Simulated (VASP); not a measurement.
Output of a VASP run:

File OSZICAR:
```
...
DAV:   1    -0.141035665938E+02   -0.36384E-02   -0.15797E-01  2304   0.451E+00    0.387E-01
DAV:   2    -0.141031380232E+02    0.42857E-03   -0.36284E-02  2584   0.143E+00    0.382E-01
DAV:   3    -0.141013861364E+02    0.17519E-02   -0.15578E-02  3032   0.952E-01    0.135E-01
DAV:   4    -0.141010103110E+02    0.37583E-03   -0.17392E-03  2816   0.296E-01    0.535E-02
DAV:   5    -0.141010014625E+02    0.88485E-05   -0.11132E-04  2632   0.898E-02    0.201E-02
DAV:   6    -0.141010007683E+02    0.69413E-06   -0.14145E-05  3048   0.319E-02    0.801E-03
DAV:   7    -0.141010008465E+02   -0.78167E-07   -0.30426E-06  2624   0.145E-02    0.304E-03
DAV:   8    -0.141010008850E+02   -0.38512E-07   -0.58142E-07  2552   0.589E-03
   4 F= -.14101001E+02 E0= -.14100808E+02  d E =-.107280E-02
       N       E                     dE             d eps       ncg     rms          rms(c)
DAV:   1    -0.141038950246E+02   -0.28942E-02   -0.14974E-01  2304   0.439E+00    0.376E-01
DAV:   2    -0.141034755264E+02    0.41950E-03   -0.33906E-02  2592   0.139E+00    0.369E-01
DAV:   3    -0.141018429853E+02    0.16325E-02   -0.14536E-02  3032   0.920E-01    0.131E-01
DAV:   4    -0.141014889006E+02    0.35408E-03   -0.16374E-03  2824   0.288E-01    0.514E-02
DAV:   5    -0.141014805312E+02    0.83694E-05   -0.10496E-04  2632   0.872E-02    0.196E-02
DAV:   6    -0.141014799138E+02    0.61742E-06   -0.13414E-05  3072   0.312E-02    0.778E-03
DAV:   7    -0.141014799844E+02   -0.70594E-07   -0.29784E-06  2600   0.143E-02    0.292E-03
DAV:   8    -0.141014800204E+02   -0.36071E-07   -0.55617E-07  2536   0.581E-03
   5 F= -.14101480E+02 E0= -.14101290E+02  d E =-.155193E-02
       N       E                     dE             d eps       ncg     rms          rms(c)
DAV:   1    -0.141105195440E+02   -0.90396E-02   -0.59983E-01  2304   0.880E+00    0.745E-01
DAV:   2    -0.141085683413E+02    0.19512E-02   -0.13081E-01  2592   0.272E+00    0.720E-01
DAV:   3    -0.141024082060E+02    0.61601E-02   -0.56238E-02  3032   0.181E+00    0.262E-01
DAV:   4    -0.141010070167E+02    0.14012E-02   -0.65253E-03  2832   0.582E-01    0.101E-01
DAV:   5    -0.141009737995E+02    0.33217E-04   -0.42527E-04  2608   0.175E-01    0.402E-02
DAV:   6    -0.141009716270E+02    0.21725E-05   -0.52331E-05  3080   0.614E-02    0.161E-02
DAV:   7    -0.141009718992E+02   -0.27217E-06   -0.11410E-05  2616   0.282E-02    0.648E-03
DAV:   8    -0.141009720276E+02   -0.12850E-06   -0.23762E-06  2616   0.119E-02    0.326E-03
DAV:   9    -0.141009720516E+02   -0.23999E-07   -0.21239E-07  2216   0.436E-03
   6 F= -.14100972E+02 E0= -.14100808E+02  d E =-.104396E-02
       N       E                     dE             d eps       ncg     rms          rms(c)
DAV:   1    -0.141070451630E+02   -0.60731E-02   -0.33849E-01  2304   0.659E+00    0.575E-01
DAV:   2    -0.141060864943E+02    0.95867E-03   -0.78502E-02  2616   0.213E+00    0.549E-01
DAV:   3    -0.141023498746E+02    0.37366E-02   -0.31801E-02  3016   0.137E+00    0.194E-01
DAV:   4    -0.141015695603E+02    0.78031E-03   -0.34692E-03  2792   0.408E-01    0.771E-02
DAV:   5    -0.141015522203E+02    0.17340E-04   -0.21889E-04  2648   0.123E-01    0.270E-02
DAV:   6    -0.141015515839E+02    0.63643E-06   -0.30177E-05  3088   0.467E-02    0.110E-02
DAV:   7    -0.141015514388E+02    0.14503E-06   -0.70192E-06  2648   0.224E-02    0.355E-03
DAV:   8    -0.141015515217E+02   -0.82891E-07   -0.98276E-07  2656   0.829E-03
   7 F= -.14101552E+02 E0= -.14101364E+02  d E =-.162343E-02
```

File OUTCAR:
```
------------------------ aborting loop because EDIFF is reached ----------------------------------------
  FORCE on cell =-STRESS in cart. coord.  units (eV):
  Direction    XX          YY          ZZ          XY          YZ          ZX
  --------------------------------------------------------------------------------------
  Total        0.4657284      0.4657286      0.4620494      0.0000000      0.0000000      0.0000000
  in kB       13.3825803     13.3825841     13.2768625      0.0000000      0.0000000      0.0000000
  external PRESSURE =      13.3473423 kB  Pullay stress =       0.0000000 kB
  volume of cell :       55.76
      direct lattice vectors                 reciprocal lattice vectors
     1.696676236 -2.938729864 -0.000000000     0.294693819 -0.170141532 -0.000000000
     1.696676236  2.938729864  0.000000000     0.294693819  0.170141532 -0.000000000
     0.000000000  0.000000000  5.591326463     0.000000000 -0.000000000  0.178848437
  FREE ENERGIE OF THE ION-ELECTRON SYSTEM (eV)
  ---------------------------------------------------
  free  energy   TOTEN  =       -14.1015515217 eV

  energy  without entropy=      -14.1009884035  energy(sigma->0) =      -14.10136382

 reached required accuracy - stopping structural energy minimisation
```
(Selected blocks of OUTCAR.)

**POSCAR**
```
TiS2
1
    1.6889382538    -2.9253272357     0.0000000000
    1.6889382538     2.9253272357     0.0000000000
    0.0000000000     0.0000000000     5.6426779863
Ti S
1 2
Direct
  0.0000000000   0.0000000000   0.0000000000
  0.3333330000   0.6666670000   0.2496430472
  0.6666670000   0.3333330000   0.7503569528
```

**Question.** Reconstruct the remaining input files.

**Answer.** This is not unique; one that fits is the input of the run itself, optB88-vdW, plane waves, VASP's PBE PAW potentials (set 64).

INCAR:
```
SYSTEM  =  TiS2
PREC  =  Accurate; ENCUT  =  520; LREAL  =  .FALSE.
LASPH  =  .TRUE.
EDIFF  =  1E-7; NELM  =  100; ALGO  =  Normal
LMAXMIX  =  4
ISMEAR  =  1; SIGMA  =  0.1
GGA  =  BO; LUSE_VDW  =  .TRUE.; AGGAC  =  0.0
PARAM1  =  0.1833333333; PARAM2  =  0.22
IBRION  =  2; NSW  =  30; ISIF  =  4
EDIFFG  =  -0.01
LWAVE  =  .FALSE.; LCHARG  =  .FALSE.
```

File KPOINTS:
```
Automatic mesh
0
Gamma
10 10 6
0 0 0
```

POTCAR, in this order: Ti_sv S (PBE.64 set). Program: vasp_std.

The compound is TiS2 in the 1T layered structure. This cell is one point of a volume scan, at 0.97 of the reference volume. Symmetry was kept, so distortions that lower it aren't found.
